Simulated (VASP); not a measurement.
# HgPt (F-43m) in VASP: a series of runs

The runs below take HgPt through single point, relaxation of cell and atoms, with PBEsol.

Program: VASP 6.6.1. These are calculated values, not measurements. Logs are shortened: lines on timing, memory, paths and dates and some standing lists are left out, and cuts for length are marked.

## (1) The cell of the first run

The structure is cubic, space group F-43m (No. 216). The conventional cell has a = 6.033 Å, b = 6.033 Å, c = 6.033 Å, α = 90.00°, β = 90.00°, γ = 90.00°. Within 3.4 Å of Hg (site symmetry -43m) lie 4 Pt at 2.61 Å. Pt (site symmetry -43m) has 4 Hg at 2.61 Å within 3.4 Å.

## (2) Single point, PBEsol

Contents of INCAR:

```
  PREC = Accurate
  ENCUT = 500
  EDIFF = 1E-6
  ISMEAR = 0
  SIGMA = 0.05
  LREAL = F
  LASPH = T
  NELM = 120
  ALGO = Normal
  ISIF = 2
  LWAVE = F
  LCHARG = T
  GGA = PS
  LELF = T
  LVHAR = T
  NBANDS = 18
  GGA_COMPAT = F
```

Contents of KPOINTS:

```
regular mesh
0
Gamma
  8 8 8
```

Contents of POSCAR:

```
HgPt
1.0
    0.0000000000      3.0162852590      3.0162852590
    3.0162852590      0.0000000000      3.0162852590
    3.0162852590      3.0162852590      0.0000000000
Hg Pt
1 1
Direct
    0.0000000000      0.0000000000      0.0000000000
    0.2500000000      0.2500000000      0.2500000000
```

Potentials or basis: VASP PAW PBE potentials, release 64 (Hg, Pt).

The run is started by

```
$ cat potpaw_PBE.64/Hg/POTCAR potpaw_PBE.64/Pt/POTCAR > POTCAR
$ mpirun -np 1 vasp_std > vasp.out
```

OUTCAR:

```text
PREC = Accurate
   ENCUT = 500
   EDIFF = 1E-6
   ISMEAR = 0
   LREAL = F
   LASPH = T
   NELM = 120
   ISIF = 2
   GGA = PS

 ion  position               nearest neighbor table
   1  0.000  0.000  0.000-   2 2.61   2 2.61   2 2.61   2 2.61
   2  0.250  0.250  0.250-   1 2.61   1 2.61   1 2.61   1 2.61

  LATTYP: Found a face centered cubic cell.
 ALAT       =     6.0325705180

  Lattice vectors:

 A1 = (   0.0000000000,   3.0162852590,   3.0162852590)
 A2 = (   3.0162852590,   0.0000000000,   3.0162852590)
 A3 = (   3.0162852590,   3.0162852590,   0.0000000000)

Analysis of symmetry for initial positions (statically):
=====================================================================
 Subroutine PRICEL returns:
 Original cell was already a primitive cell.

 Routine SETGRP: Setting up the symmetry group for a
 face centered cubic supercell.

 Subroutine GETGRP returns: Found 24 space group operations
 (whereof 24 operations were pure point group operations)
 out of a pool of 48 trial point group operations.

The static configuration has the point symmetry T_d .

Analysis of symmetry for dynamics (positions and initial velocities):
=====================================================================
 Subroutine PRICEL returns:
 Original cell was already a primitive cell.

 Routine SETGRP: Setting up the symmetry group for a
 face centered cubic supercell.

 Subroutine GETGRP returns: Found 24 space group operations
 (whereof 24 operations were pure point group operations)
 out of a pool of 48 trial point group operations.

The dynamic configuration has the point symmetry T_d .

 Subroutine INISYM returns: Found 24 space group operations
 (whereof 24 operations are pure point group operations),
 and found     1 'primitive' translations

----------------------------------------------------------------------------------------

                                     Primitive cell

  volume of cell :      54.8842

  direct lattice vectors                    reciprocal lattice vectors
     0.000000000  3.016285259  3.016285259    -0.165766815  0.165766815  0.165766815
     3.016285259  0.000000000  3.016285259     0.165766815 -0.165766815  0.165766815
     3.016285259  3.016285259  0.000000000     0.165766815  0.165766815 -0.165766815

  length of vectors
     4.265671521  4.265671521  4.265671521     0.287116545  0.287116545  0.287116545

  position of ions in fractional coordinates (direct lattice)
     0.000000000  0.000000000  0.000000000
     0.250000000  0.250000000  0.250000000

  ion indices of the primitive-cell ions
   primitive index   ion index
                 1           1
                 2           2

----------------------------------------------------------------------------------------

 KPOINTS: regular mesh

Automatic generation of k-mesh.
 Grid dimensions read from file:
 generate k-points for:    8    8    8

 Generating k-lattice:

  Cartesian coordinates                     Fractional coordinates (reciprocal lattice)
    -0.020720852  0.020720852  0.020720852     0.125000000  0.000000000  0.000000000
     0.020720852 -0.020720852  0.020720852     0.000000000  0.125000000  0.000000000
     0.020720852  0.020720852 -0.020720852     0.000000000  0.000000000  0.125000000

  Length of vectors
     0.035889568  0.035889568  0.035889568

  Shift w.r.t. Gamma in fractional coordinates (k-lattice)
     0.000000000  0.000000000  0.000000000

 Subroutine IBZKPT returns following result:
 ===========================================

 Found     29 irreducible k-points:

 Following reciprocal coordinates:
            Coordinates               Weight
  0.000000  0.000000  0.000000      1.000000
  0.125000  0.000000  0.000000      8.000000
  0.250000  0.000000  0.000000      8.000000
  0.375000  0.000000  0.000000      8.000000
  0.500000  0.000000  0.000000      4.000000
  0.125000  0.125000  0.000000      6.000000
[... 16 lines left out ...]
  0.500000  0.250000  0.125000     48.000000
 -0.375000  0.250000  0.125000     24.000000
 [... further k-points ...]
   k-points           NKPTS =     29   k-points in BZ     NKDIM =     29   number of bands    NBANDS=     18
   number of dos      NEDOS =    301   number of ions     NIONS =      2
   total plane-waves  NPLWV =  32768
   dimension x,y,z NGX =    32 NGY =   32 NGZ =   32
   dimension x,y,z NGXF=    64 NGYF=   64 NGZF=   64
   ions per type =               1   1
   NGX,Y,Z   is equivalent  to a cutoff of  12.47, 12.47, 12.47 a.u.
   NGXF,Y,Z  is equivalent  to a cutoff of  24.94, 24.94, 24.94 a.u.
 SYSTEM =  unknown system
   PREC   = accura    normal or accurate (medium, high low for compatibility)
   ISTART =      0    job   : 0-new  1-cont  2-samecut
   ICHARG =      2    charge: 1-file 2-atom 10-const
   ISPIN  =      1    spin polarized calculation?
   LNONCOLLINEAR =      F non collinear calculations
   LSORBIT =      F    spin-orbit coupling
   LASPH  =      T    aspherical Exc in radial PAW
   ENCUT  =  500.0 eV  36.75 Ry    6.06 a.u.   7.78  7.78  7.78*2*pi/ulx,y,z
   NELM   =    120;   NELMIN=  2; NELMDL= -5     # of ELM steps
   EDIFF  = 0.1E-05   stopping-criterion for ELM
   LREAL  =      F    real-space projection
[... 7 lines left out ...]
   TEBEG  =    0.0;   TEEND  =   0.0 temperature during run
   PSTRESS=    0.0 pullay stress
   NELECT =      22.0000    total number of electrons
   NUPDOWN=      -1.0000    fix difference up-down
   EMIN   =  10.00;   EMAX   =-10.00  energy-range for DOS
   EFERMI =   0.00;   METHOD = LEGACY
   ISMEAR =     0;   SIGMA  =   0.05  broadening in eV -4-tet -1-fermi 0-gaus
   EFERMI_NEDOS =   21; number of points for ismear=-14 and -15
   IALGO  =     38    algorithm
   IMIX   =      4    mixing-type and parameters
     AMIX     =   0.40;   BMIX     =  1.00
     AMIX_MAG =   1.60;   BMIX_MAG =  1.00
  volume/ion in A,a.u.               =      27.44       185.19
  Fermi-wavevector in a.u.,A,eV,Ry     =   1.207072  2.281036 19.824012  1.457024
  Thomas-Fermi vector in A             =   2.342721
   LORBIT       =      0    0 simple, 1 ext, 2 COOP (PROOUT), +10 PAW based schemes
   GGA     = PS    functional components
   LHFCALC =     F    Hartree Fock is set to
   AEXX    =    0.0000 exact exchange contribution
   IVDW    =     0    specifies the selected vdW correction
   LEPSILON=     F    determine dielectric tensor
   LRPA    =     F    only Hartree local field effects (RPA)
 non-spin polarized calculation
 Gauss-broadening in eV      SIGMA  =   0.05
  energy-cutoff  :      500.00
  volume of cell :       54.88
 maximum number of plane-waves:      1411
   NGX = 15   NGY = 15   NGZ = 15

 number of electron      22.0000002 magnetization

 Free energy of the ion-electron system (eV)
  ---------------------------------------------------
  ext. energy  EPLUGINS =         0.00000000
  ---------------------------------------------------
  free energy    TOTEN  =        -5.59762342 eV

  energy without entropy =       -5.59623313  energy(sigma->0) =       -5.59692828

 E-fermi :   1.8107     XC(G=0):  -9.8968

 val. band max:        1.7244598161   @ k =  -0.2500   0.5000   0.2500
 cond. band min:       1.8148969475   @ k =  -0.3750   0.2500   0.1250
 fundamental gap:      0.0904371314
 Fermi energy:         1.8106661577

 k-point     1 :       0.0000    0.0000    0.0000
  band No.  band energies     occupation
      1      -4.9830      2.00000
      2      -4.5412      2.00000
      3      -4.5412      2.00000
      4      -4.5412      2.00000
      5      -4.4191      2.00000
      6      -4.4191      2.00000
[... 10 lines left out ...]
     17      12.2666      0.00000
     18      12.2666      0.00000

 k-point     2 :       0.1250    0.0000    0.0000
  band No.  band energies     occupation
      1      -4.8481      2.00000
      2      -4.5719      2.00000
      3      -4.5719      2.00000
      4      -4.4938      2.00000
      5      -4.3714      2.00000
      6      -4.3714      2.00000
[... 10 lines left out ...]
     17      13.0607      0.00000
     18      13.0607      0.00000

 k-point     3 :       0.2500    0.0000    0.0000
  band No.  band energies     occupation
      1      -4.7611      2.00000
      2      -4.5900      2.00000
      3      -4.5900      2.00000
      4      -4.3147      2.00000
      5      -4.3147      2.00000
      6      -4.0737      2.00000
[... 10 lines left out ...]
     17      13.4557      0.00000
     18      13.4557      0.00000

 k-point     4 :       0.3750    0.0000    0.0000
  band No.  band energies     occupation
      1      -4.7937      2.00000
      2      -4.5712      2.00000
      3      -4.5712      2.00000
      4      -4.2990      2.00000
      5      -4.2990      2.00000
      6      -3.4031      2.00000
[... 10 lines left out ...]
     17      13.3391      0.00000
     18      13.3391      0.00000

 k-point     5 :       0.5000    0.0000    0.0000
  band No.  band energies     occupation
      1      -4.8131      2.00000
      2      -4.5530      2.00000
      3      -4.5530      2.00000
      4      -4.3040      2.00000
      5      -4.3040      2.00000
      6      -3.0706      2.00000
[... 10 lines left out ...]
     17      13.2690      0.00000
     18      13.2690      0.00000

 k-point     6 :       0.1250    0.1250    0.0000
  band No.  band energies     occupation
      1      -4.8204      2.00000
      2      -4.5511      2.00000
      3      -4.5338      2.00000
      4      -4.5338      2.00000
      5      -4.3698      2.00000
      6      -4.3475      2.00000
[... 307 lines left out ...]
 k-point    21 :       0.5000    0.5000    0.0000
  band No.  band energies     occupation
      1      -4.8768      2.00000
      2      -4.5054      2.00000
      3      -4.5054      2.00000
      4      -4.5024      2.00000
      5      -4.0553      2.00000
      6      -2.3391      2.00000
[... 10 lines left out ...]
     17      19.6691      0.00000
     18      19.6708      0.00000

 k-point    22 :       0.3750    0.2500    0.1250
  band No.  band energies     occupation
      1      -4.7757      2.00000
      2      -4.6012      2.00000
      3      -4.5750      2.00000
      4      -4.3112      2.00000
      5      -4.2555      2.00000
      6      -3.6488      2.00000
[... 10 lines left out ...]
     17      13.2753      0.00000
     18      15.4080      0.00000

 k-point    23 :       0.5000    0.2500    0.1250
  band No.  band energies     occupation
      1      -4.7529      2.00000
      2      -4.6598      2.00000
      3      -4.5865      2.00000
      4      -4.2908      2.00000
      5      -4.2220      2.00000
      6      -3.0318      2.00000
[... 10 lines left out ...]
     17      13.3951      0.00000
     18      15.5692      0.00000

 k-point    24 :      -0.3750    0.2500    0.1250
  band No.  band energies     occupation
      1      -4.7544      2.00000
      2      -4.6606      2.00000
      3      -4.5994      2.00000
      4      -4.2840      2.00000
      5      -4.2131      2.00000
      6      -2.7442      2.00000
[... 10 lines left out ...]
     17      15.2120      0.00000
     18      15.7196      0.00000

 [... further k-points ...]
[... 5 lines left out ...]
  --------------------------------------------------------------------------------------
  -------------------------------------------------------------------------------------
  Total        0.2377596      0.2377596      0.2377596      0.0000000      0.0000000      0.0000000
  in kB        6.9406711      6.9406711      6.9406711      0.0000000      0.0000000      0.0000000
  external PRESSURE =       6.9406711 kB  Pullay stress =       0.0000000 kB

 VOLUME and BASIS-vectors are now :
 -----------------------------------------------------------------------------
  energy-cutoff  :      500.00
  volume of cell :       54.88
      direct lattice vectors                 reciprocal lattice vectors
     0.000000000  3.016285259  3.016285259    -0.165766815  0.165766815  0.165766815
     3.016285259  0.000000000  3.016285259     0.165766815 -0.165766815  0.165766815
     3.016285259  3.016285259  0.000000000     0.165766815  0.165766815 -0.165766815

 POSITION                                       TOTAL-FORCE (eV/Angst)
 -----------------------------------------------------------------------------------
      0.00000      0.00000      0.00000         0.000000      0.000000      0.000000
      1.50814      1.50814      1.50814        -0.000000     -0.000000     -0.000000
 -----------------------------------------------------------------------------------
    total drift:                               -0.000000     -0.000000     -0.000000

  FREE ENERGIE OF THE ION-ELECTRON SYSTEM (eV)
  ---------------------------------------------------
  free  energy   TOTEN  =        -5.5976234170 eV

  energy  without entropy=       -5.5962331343  energy(sigma->0) =       -5.59692828
```

Wall time 28 s (1 thread of Intel Xeon 8259CL, shared host); peak memory 0.19 GiB.

Results:

```
Free energy            : -5.5976 eV
Pressure               : 0.7 GPa
Band gap on the k mesh : zero (bands 11 and 12 overlap by 0.34 eV)
```

Caveat: the PAW data sets were made with another functional, which shifts forces and pressure a little; spin-orbit coupling is left out, which moves the levels of the heavy elements.

[end of part 1 of 2]

The gap in the log of VASP goes by the Fermi energy; the results here count the filled bands.